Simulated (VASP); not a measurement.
# Al15N16 (a cell with a defect) in VASP: single point with HSE06

Aim: the single point of Al15N16 (a cell with a defect) with HSE06.

Everything below comes from runs of VASP 6.6.1. Logs are shortened: lines on timing, memory, paths and dates and some standing lists are left out, and cuts for length are marked.

### 1 The cell of the first run

The cell holds a defect, 31 atoms: a = 6.226 Å, b = 6.226 Å, c = 9.962 Å, α = 90.00°, β = 90.00°, γ = 120.00°.

### 2 Single point, HSE06

The input, POSCAR:

```
Al15N16
1.0
    6.2260000000      0.0000000000      0.0000000000
   -3.1130000000      5.3918741640      0.0000000000
    0.0000000000      0.0000000000      9.9620000000
Al N
15 16
Direct
    0.1666666667      0.3333333333      0.4861848841
    0.1752178254      0.8376089127     -0.0062368271
    0.1684471892      0.8342235946      0.5009561013
    0.6623910873      0.3247821746     -0.0062368271
    0.6657764054      0.3315528108      0.5009561013
    0.6623910873      0.8376089127     -0.0062368271
    0.6657764054      0.8342235946      0.5009561013
    0.3319258685      0.1680741315      0.2439227210
    0.3307504603      0.1692495397      0.7581639492
    0.3319258685      0.6638517370      0.2439227210
    0.3307504603      0.6615009207      0.7581639492
    0.8361482630      0.1680741315      0.2439227210
    0.8384990793      0.1692495397      0.7581639492
    0.8333333333      0.6666666667      0.2451743802
    0.8333333333      0.6666666667      0.7525310670
    0.1666666667      0.3333333333      0.2252616906
    0.1666666667      0.3333333333      0.6821035526
    0.1660299812      0.8330149906      0.1905438161
    0.1641769706      0.8320884853      0.6891156041
    0.6669850094      0.3339700188      0.1905438161
    0.6679115147      0.3358230294      0.6891156041
    0.6669850094      0.8330149906      0.1905438161
    0.6679115147      0.8320884853      0.6891156041
    0.3376172935      0.1623827065      0.4407279731
    0.3400126271      0.1599873729      0.9391129886
    0.3376172935      0.6752345870      0.4407279731
    0.3400126271      0.6800252542      0.9391129886
    0.8247654130      0.1623827065      0.4407279731
    0.8199747458      0.1599873729      0.9391129886
    0.8333333333      0.6666666667      0.4385679214
    0.8333333333      0.6666666667      0.9412575253
```

The input, INCAR.step1:

```
SYSTEM = Al15N16
ALGO     = Normal         ! electronic algorithm
EDIFF    = 1E-5           ! SCF threshold, eV
ENCUT    = 520            ! plane-wave cutoff, eV
GGA      = PE             ! functional
ISIF     = 2              ! what is computed and relaxed
ISMEAR   = 0              ! smearing method
LASPH    = .True.         ! aspherical terms in the spheres
LCHARG   = .False.        ! write CHGCAR
LREAL    = Auto         
LUSENCCL = .False.      
LWAVE    = .True.         ! write WAVECAR
NBANDS   = 84             ! bands
NELECT   = 128.0        
NELM     = 60             ! most SCF steps
PREC     = Accurate       ! precision mode
SIGMA    = 0.01           ! smearing width, eV
```

The input, INCAR.step2:

```
SYSTEM = Al15N16
ALGO     = Normal         ! electronic algorithm
EDIFF    = 1E-6           ! SCF threshold, eV
ENCUT    = 520            ! plane-wave cutoff, eV
GGA      = PE             ! functional
HFSCREEN = 0.2079         ! screening, 1/A
ISIF     = 2              ! what is computed and relaxed
ISMEAR   = 0              ! smearing method
ISTART   = 1            
LASPH    = .True.         ! aspherical terms in the spheres
LCHARG   = .False.        ! write CHGCAR
LHFCALC  = .True.         ! exact exchange
LREAL    = Auto         
LUSENCCL = .False.      
LWAVE    = .False.        ! write WAVECAR
NBANDS   = 84             ! bands
NELECT   = 128.0        
NELM     = 60             ! most SCF steps
PREC     = Accurate       ! precision mode
PRECFOCK = Fast         
SIGMA    = 0.01           ! smearing width, eV
```

The input, KPOINTS:

```
k-points
0
Gamma
  2 2 2
  0 0 0
```

Potentials or basis: VASP PAW PBE potentials, release 64 (Al, N).

Launch:

```sh
$ cat potpaw_PBE.64/Al/POTCAR potpaw_PBE.64/N/POTCAR > POTCAR
$ cp INCAR.step1 INCAR
$ mpirun -np 1 vasp_std > vasp.out
$ cp INCAR.step2 INCAR
$ mpirun -np 1 vasp_std > vasp.out
```

OUTCAR:

```text
SYSTEM = Al15N16
   EDIFF = 1E-6
   ENCUT = 520
   GGA = PE
   HFSCREEN = 0.2079
   ISIF = 2
   ISMEAR = 0
   ISTART = 1
   LASPH = .True.
   LHFCALC = .True.
   LREAL = Auto
   NELECT = 128.0
   NELM = 60
   PREC = Accurate
   PRECFOCK = Fast

 ion  position               nearest neighbor table
   1  0.167  0.333  0.486-  24 1.90  28 1.90  26 1.90  17 1.95   8 3.00  12 3.00  10 3.00   5 3.12
                             3 3.12   7 3.12   7 3.12   5 3.12   3 3.12   9 3.24  13 3.24  11 3.24
   2  0.175  0.838  0.994-  27 1.82  25 1.82  31 1.92  18 1.96  11 2.95   9 2.95  15 3.03   6 3.03
                             4 3.03  10 3.06   8 3.06  14 3.11   6 3.19   4 3.19
   3  0.168  0.834  0.501-  26 1.87  24 1.87  19 1.87  30 1.91  15 3.09   7 3.10   5 3.10   1 3.12
                             1 3.12  14 3.12   7 3.13   5 3.13  10 3.13   8 3.13  11 3.14   9 3.14
   4  0.662  0.325  0.994-  25 1.82  29 1.82  31 1.92  20 1.96  13 2.95   9 2.95  15 3.03   6 3.03
                             2 3.03   8 3.06  12 3.06  14 3.11   2 3.19   6 3.19
   5  0.666  0.332  0.501-  24 1.87  28 1.87  21 1.87  30 1.91  15 3.09   7 3.10   3 3.10   1 3.12
                             1 3.12  14 3.12   7 3.13   3 3.13  12 3.13   8 3.13  13 3.14   9 3.14
   6  0.662  0.838  0.994-  27 1.82  29 1.82  31 1.92  22 1.96  11 2.95  13 2.95  15 3.03   2 3.03
                             4 3.03  10 3.06  12 3.06  14 3.11   2 3.19   4 3.19
   7  0.666  0.834  0.501-  26 1.87  28 1.87  23 1.87  30 1.91  15 3.09   3 3.10   5 3.10   1 3.12
                             1 3.12  14 3.12   3 3.13   5 3.13  10 3.13  12 3.13  11 3.14  13 3.14
   8  0.332  0.168  0.244-  16 1.79  20 1.88  18 1.88  24 1.96   1 3.00   4 3.06   2 3.06  12 3.09
                            10 3.09  14 3.11  14 3.11   5 3.13   3 3.13  12 3.14  10 3.14
   9  0.331  0.169  0.758-  25 1.81  17 1.92  21 1.94  19 1.94   4 2.95   2 2.95  13 3.06  11 3.06
[... 15 lines left out ...]
  18  0.166  0.833  0.191-  14 1.87  10 1.88   8 1.88   2 1.96
  19  0.164  0.832  0.689-   3 1.87  15 1.89  11 1.94   9 1.94
  20  0.667  0.334  0.191-  14 1.87  12 1.88   8 1.88   4 1.96
  21  0.668  0.336  0.689-   5 1.87  15 1.89  13 1.94   9 1.94
  22  0.667  0.833  0.191-  14 1.87  10 1.88  12 1.88   6 1.96
  23  0.668  0.832  0.689-   7 1.87  15 1.89  11 1.94  13 1.94
  24  0.338  0.162  0.441-   5 1.87   3 1.87   1 1.90   8 1.96
  25  0.340  0.160  0.939-   9 1.81   4 1.82   2 1.82
  26  0.338  0.675  0.441-   7 1.87   3 1.87   1 1.90  10 1.96
  27  0.340  0.680  0.939-  11 1.81   6 1.82   2 1.82
  28  0.825  0.162  0.441-   5 1.87   7 1.87   1 1.90  12 1.96
  29  0.820  0.160  0.939-  13 1.81   4 1.82   6 1.82
  30  0.833  0.667  0.439-   7 1.91   3 1.91   5 1.91  14 1.93
  31  0.833  0.667  0.941-  15 1.88   6 1.92   2 1.92   4 1.92

  LATTYP: Found a hexagonal cell.
 ALAT       =     6.2260000000
 C/A-ratio  =     1.6000642467

  Lattice vectors:

 A1 = (   6.2260000000,   0.0000000000,   0.0000000000)
 A2 = (  -3.1130000000,   5.3918741640,   0.0000000000)
 A3 = (   0.0000000000,   0.0000000000,   9.9620000000)

Analysis of symmetry for initial positions (statically):
=====================================================================
 Subroutine PRICEL returns:
 Original cell was already a primitive cell.

 Routine SETGRP: Setting up the symmetry group for a
 hexagonal supercell.

 Subroutine GETGRP returns: Found  6 space group operations
 (whereof  2 operations were pure point group operations)
 out of a pool of 24 trial point group operations.

The static configuration has the point symmetry C_1h.
 The point group associated with its full space group is C_3v.

Analysis of symmetry for dynamics (positions and initial velocities):
=====================================================================
 Subroutine PRICEL returns:
 Original cell was already a primitive cell.

 Routine SETGRP: Setting up the symmetry group for a
 hexagonal supercell.

 Subroutine GETGRP returns: Found  6 space group operations
 (whereof  2 operations were pure point group operations)
 out of a pool of 24 trial point group operations.

The dynamic configuration has the point symmetry C_1h.
 The point group associated with its full space group is C_3v.

 Subroutine INISYM returns: Found  6 space group operations
 (whereof  2 operations are pure point group operations),
[... 95 lines left out ...]
     0.000000000  0.092732134  0.000000000     0.000000000  0.500000000  0.000000000
     0.000000000 -0.000000000  0.050190725     0.000000000  0.000000000  0.500000000

  Length of vectors
     0.092732134  0.092732134  0.050190725

  Shift w.r.t. Gamma in fractional coordinates (k-lattice)
     0.000000000  0.000000000  0.000000000

 Subroutine IBZKPT returns following result:
 ===========================================

 Found      4 irreducible k-points:

 Following reciprocal coordinates:
            Coordinates               Weight
  0.000000  0.000000  0.000000      1.000000
  0.500000  0.000000  0.000000      3.000000
  0.000000  0.000000  0.500000      1.000000
  0.500000  0.000000  0.500000      3.000000
   k-points           NKPTS =      4   k-points in BZ     NKDIM =      8   number of bands    NBANDS=     84
   number of dos      NEDOS =    301   number of ions     NIONS =     31
   total plane-waves  NPLWV = 184320
   dimension x,y,z NGX =    48 NGY =   48 NGZ =   80
   dimension x,y,z NGXF=    96 NGYF=   96 NGZF=  160
   ions per type =              15  16
   NGX,Y,Z   is equivalent  to a cutoff of  12.82, 12.82, 13.35 a.u.
   NGXF,Y,Z  is equivalent  to a cutoff of  25.63, 25.63, 26.70 a.u.
 SYSTEM =  Al15N16
   PREC   = accura    normal or accurate (medium, high low for compatibility)
   ISTART =      1    job   : 0-new  1-cont  2-samecut
   ICHARG =      0    charge: 1-file 2-atom 10-const
   ISPIN  =      1    spin polarized calculation?
   LNONCOLLINEAR =      F non collinear calculations
   LSORBIT =      F    spin-orbit coupling
   LASPH  =      T    aspherical Exc in radial PAW
   ENCUT  =  520.0 eV  38.22 Ry    6.18 a.u.  11.58 11.58 18.52*2*pi/ulx,y,z
   NELM   =     60;   NELMIN=  2; NELMDL=  0     # of ELM steps
   EDIFF  = 0.1E-05   stopping-criterion for ELM
   LREAL  =      T    real-space projection
   EDIFFG = 0.1E-04   stopping-criterion for IOM
   NSW    =      0    number of steps for IOM
   IBRION =     -1    ionic relax: 0-MD 1-quasi-New 2-CG
   NFREE  =      0    steps in history (QN), initial steepest desc. (CG)
   ISIF   =      2    stress and relaxation
   ISYM   =      3    0-nonsym 1-usesym 2-fastsym
   POTIM  = 0.5000    time-step for ionic-motion
   TEBEG  =    0.0;   TEEND  =   0.0 temperature during run
   PSTRESS=    0.0 pullay stress
   NELECT =     128.0000    total number of electrons
   NUPDOWN=      -1.0000    fix difference up-down
   EMIN   =  10.00;   EMAX   =-10.00  energy-range for DOS
   EFERMI =   0.00;   METHOD = LEGACY
   ISMEAR =     0;   SIGMA  =   0.01  broadening in eV -4-tet -1-fermi 0-gaus
   EFERMI_NEDOS =   21; number of points for ismear=-14 and -15
   IALGO  =     38    algorithm
   IMIX   =      1    mixing-type and parameters
     AMIX     =   0.40;   BMIX     =  1.00
     AMIX_MAG =   1.60;   BMIX_MAG =  1.00
  volume/ion in A,a.u.               =      10.79        72.80
  Fermi-wavevector in a.u.,A,eV,Ry     =   1.188629  2.246183 19.222843  1.412839
  Thomas-Fermi vector in A             =   2.324754
   LORBIT       =      0    0 simple, 1 ext, 2 COOP (PROOUT), +10 PAW based schemes
   GGA     = PE    functional components
   LHFCALC =     T    Hartree Fock is set to
   PRECFOCK=fast      Normal, Fast or Accurate (Low or Medium for compatibility)
   ENCUT4O =  -1.0   cutoff for four orbital integrals eV
   NKREDX  =     1    reduce k-point grid by
   NKREDY  =     1    reduce k-point grid by
   NKREDZ  =     1    reduce k-point grid by
   AEXX    =    0.2500 exact exchange contribution
   HFSCREEN=    0.2079 screening length (either q_TF or 0.3 A-1)
   HFSCREENC=   0.2079 screening length for correlation (either q_TF or 0.3 A-1)
   ENCUTFOCK=  -1.0 apply spherical cutoff to Coloumb kernel
   IVDW    =     0    specifies the selected vdW correction
   LEPSILON=     F    determine dielectric tensor
   LRPA    =     F    only Hartree local field effects (RPA)
 non-spin polarized calculation
 Gauss-broadening in eV      SIGMA  =   0.01
  energy-cutoff  :      520.00
  volume of cell :      334.42
 maximum number of plane-waves:      9043
 NGX is ok and might be reduce to    48
  NGX = 28; NGY = 28; NGZ = 42

 number of electron     127.9999990 magnetization

 Free energy of the ion-electron system (eV)
  ---------------------------------------------------
  ext. energy  EPLUGINS =         0.00000000
  ---------------------------------------------------
  free energy    TOTEN  =      -245.46534188 eV

  energy without entropy =     -245.46534188  energy(sigma->0) =     -245.46534188

 E-fermi :   6.7742     XC(G=0):  -8.9243

 val. band max:        6.7246129270   @ k =   0.0000   0.0000   0.5000
 cond. band min:      10.1677554853   @ k =   0.0000   0.0000   0.0000
 fundamental gap:      3.4431425583
 Fermi energy:         6.7741631698

 k-point     1 :       0.0000    0.0000    0.0000
  band No.  band energies     occupation
      1     -12.3048      2.00000
      2     -11.2982      2.00000
      3     -10.9245      2.00000
      4     -10.3100      2.00000
      5     -10.2759      2.00000
      6     -10.2759      2.00000
[... 305 lines left out ...]
     75      13.3586      0.00000
     76      13.4708      0.00000
 [bands above 76 left out]

------------------------ aborting loop because EDIFF is reached ----------------------------------------

  FORCE on cell =-STRESS in cart. coord.  units (eV):
  Direction    XX          YY          ZZ          XY          YZ          ZX
  --------------------------------------------------------------------------------------
  -------------------------------------------------------------------------------------
  Total       29.5863680     29.5863680     23.6121588      0.0000000     -0.0000000      0.0000000
  in kB      141.7447023    141.7447023    113.1229900      0.0000000     -0.0000000      0.0000000
  external PRESSURE =     132.2041315 kB  Pullay stress =       0.0000000 kB

 VOLUME and BASIS-vectors are now :
 -----------------------------------------------------------------------------
  energy-cutoff  :      520.00
  volume of cell :      334.42
      direct lattice vectors                 reciprocal lattice vectors
     6.226000000  0.000000000  0.000000000     0.160616768  0.092732134 -0.000000000
    -3.113000000  5.391874164  0.000000000     0.000000000  0.185464269  0.000000000
     0.000000000  0.000000000  9.962000000     0.000000000 -0.000000000  0.100381450

 POSITION                                       TOTAL-FORCE (eV/Angst)
 -----------------------------------------------------------------------------------
      0.00000      1.79729      4.84337         0.000000     -0.000000     -0.005189
     -1.51657      4.51628      9.89987         0.044173      0.025503     -0.027168
     -1.54819      4.49803      4.99052         0.025546      0.014749     -0.000074
      3.11300      1.75118      9.89987         0.000000     -0.051007     -0.027168
      3.11300      1.78769      4.99052         0.000000     -0.029498     -0.000074
      1.51657      4.51628      9.89987        -0.044173      0.025503     -0.027168
[... 23 lines left out ...]
      3.11300      3.59458      4.36901         0.000000      0.000000      0.037358
      3.11300      3.59458      9.37681         0.000000     -0.000000     -0.075286
 -----------------------------------------------------------------------------------
    total drift:                               -0.000007     -0.000001      0.003131

  FREE ENERGIE OF THE ION-ELECTRON SYSTEM (eV)
  ---------------------------------------------------
  free  energy   TOTEN  =      -245.4653418793 eV

  energy  without entropy=     -245.4653418793  energy(sigma->0) =     -245.46534188
```

It took 9.6 min on 1 × NVIDIA H100 80GB with 1 thread of AMD EPYC 7R13 (Zen 3), shared host; peak memory 1.4 GiB.

What came out:

| Item | Value |
| --- | --- |
| Free energy | -245.4653 eV |
| Largest force | 0.306 eV/Å |

Forces in eV/Å, atoms in the order of the input:
```
Al   0.000  0.000 -0.005
Al   0.044  0.026 -0.027
Al   0.026  0.015  0.000
Al   0.000 -0.051 -0.027
Al   0.000 -0.029  0.000
Al  -0.044  0.026 -0.027
Al  -0.026  0.015  0.000
Al  -0.062  0.036  0.002
Al   0.002 -0.001  0.061
Al   0.000 -0.072  0.002
Al   0.000  0.003  0.061
Al   0.062  0.036  0.002
Al  -0.002 -0.001  0.061
Al   0.000  0.000 -0.026
Al   0.000  0.000  0.030
N    0.000  0.000  0.165
N    0.000  0.000  0.046
N   -0.006 -0.003  0.041
N   -0.023 -0.013 -0.026
N    0.000  0.006  0.041
N    0.000  0.027 -0.026
N    0.006 -0.003  0.041
N    0.023 -0.013 -0.026
N   -0.010  0.006  0.040
N    0.231 -0.134 -0.149
N    0.000 -0.012  0.040
N    0.000  0.267 -0.149
N    0.010  0.006  0.040
N   -0.231 -0.134 -0.149
N    0.000  0.000  0.037
N    0.000  0.000 -0.075
```

Levels at points of the mesh, in eV from the Fermi level:
```tsv
k point	band 62	band 63	band 64	band 65	band 66	band 67
(0.00, 0.00, 0.00)	-1.52	-0.05	-0.05	3.39	4.21	4.21
(0.50, 0.00, 0.00)	-1.71	-1.02	-0.18	4.90	4.95	5.19
(0.00, 0.00, 0.50)	-1.84	-0.05	-0.05	3.95	3.95	4.07
(0.50, 0.00, 0.50)	-1.76	-1.01	-0.18	5.02	5.11	5.13
```

Caveat: the k points lie up to 0.58 Å⁻¹ apart; the cell carries a net charge on a neutralising background, which shifts energy and pressure; the cell is charged against a uniform background, so pressure and absolute levels hang on convention; the PAW data sets were made with another functional, which shifts forces and pressure a little.
